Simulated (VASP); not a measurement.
OSZICAR of a VASP run on EuS (rock salt):

### OSZICAR
```
       N       E                     dE             d eps       ncg     rms          rms(c)
DAV:   1     0.785119948951E+02    0.78512E+02   -0.61255E+03   786   0.117E+03
DAV:   2    -0.165040165024E+00   -0.78677E+02   -0.75649E+02  1051   0.309E+02
DAV:   3    -0.764608024064E+01   -0.74810E+01   -0.72636E+01  1295   0.721E+01
DAV:   4    -0.781485577366E+01   -0.16878E+00   -0.16830E+00  1284   0.970E+00
DAV:   5    -0.781685092242E+01   -0.19951E-02   -0.19940E-02  1242   0.974E-01    0.176E+01
DAV:   6    -0.267301380070E+01    0.51438E+01   -0.53827E+00  1232   0.304E+01    0.999E+00
DAV:   7    -0.362600401721E+01   -0.95299E+00   -0.76612E-01  1213   0.103E+01    0.502E+00
DAV:   8    -0.353427934707E+01    0.91725E-01   -0.18689E-01  1186   0.565E+00    0.233E+00
DAV:   9    -0.361450680329E+01   -0.80227E-01   -0.28935E-01   833   0.644E+00    0.539E-01
DAV:  10    -0.352743250104E+01    0.87074E-01   -0.31813E-01   791   0.654E+00    0.607E-01
DAV:  11    -0.355037367068E+01   -0.22941E-01   -0.10048E-02   887   0.125E+00    0.101E-01
DAV:  12    -0.355329008413E+01   -0.29164E-02   -0.50852E-04  1164   0.346E-01    0.852E-02
DAV:  13    -0.356028825208E+01   -0.69982E-02   -0.51503E-03   824   0.101E+00    0.657E-02
DAV:  14    -0.356046058662E+01   -0.17233E-03   -0.20204E-04  1090   0.169E-01    0.388E-02
DAV:  15    -0.356027139253E+01    0.18919E-03   -0.36416E-04   857   0.261E-01    0.543E-02
DAV:  16    -0.356061705590E+01   -0.34566E-03   -0.13780E-04   842   0.152E-01    0.237E-02
DAV:  17    -0.356071678001E+01   -0.99724E-04   -0.43704E-05   866   0.901E-02    0.100E-02
DAV:  18    -0.356073088650E+01   -0.14106E-04   -0.94222E-06  1062   0.366E-02    0.531E-03
DAV:  19    -0.356072835821E+01    0.25283E-05   -0.36736E-06   935   0.248E-02    0.673E-03
DAV:  20    -0.356073289034E+01   -0.45321E-05   -0.77451E-07   909   0.119E-02    0.389E-03
DAV:  21    -0.356073239903E+01    0.49131E-06   -0.46632E-07   992   0.611E-03    0.123E-03
DAV:  22    -0.356073301779E+01   -0.61877E-06   -0.42878E-08   573   0.228E-03    0.573E-04
DAV:  23    -0.356073314499E+01   -0.12720E-06   -0.12678E-08   529   0.240E-03    0.397E-04
DAV:  24    -0.356073268172E+01    0.46327E-06   -0.17700E-08   520   0.165E-03    0.375E-04
DAV:  25    -0.356073325241E+01   -0.57069E-06   -0.12897E-08   511   0.168E-03    0.117E-04
DAV:  26    -0.356073365573E+01   -0.40332E-06   -0.87129E-09   493   0.160E-03    0.100E-04
DAV:  27    -0.356073348166E+01    0.17407E-06   -0.37348E-09   484   0.128E-03    0.114E-04
DAV:  28    -0.356073350189E+01   -0.20226E-07   -0.17577E-09   484   0.590E-04
   1 F= -.35607335E+01 E0= -.35607335E+01  d E =0.000000E+00
       N       E                     dE             ncg
       N       E                     dE             ncg
```

Which electronic solver shows in the log?

It is blocked Davidson (ALGO = Normal, or the opening steps of other solvers). The INCAR had ALGO = Normal.

Can the final energy be trusted as converged?

Self-consistency was reached. It stopped with EDIFF = 1E-7, NELM = 100 (MS2 meta-GGA, plane waves, VASP's PBE PAW potentials (set 64)). The 4f electrons are frozen in the core of the lanthanide potential, so 4f levels, which can set the real gap, and their magnetism are missing.

The compound is EuS in the rock salt structure. It was relaxed first, which changed the volume by -8 %.
